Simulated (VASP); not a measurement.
Relaxed, unreconstructed slabs of BaF$_{2}$ (fluorite). Method: PBEsol GGA, VASP's PBE PAW potentials (set 64) (plane waves; VASP).

Slab and bulk use different k-meshes, so the surface energy is good to a few per cent at best.

Problem. Order the faces (110) [18 atoms], (111) [9 atoms] by surface energy, lowest first.

Solution. (111) [9 atoms] (0.31 J/m²), (110) [18 atoms] (0.46 J/m²)

Runs of the series that failed, ran out of time, didn't relax or are held back are left out, and each face is given by its thickest slab.

The cell is a thin slab with vacuum, built from BaF2 (fluorite).
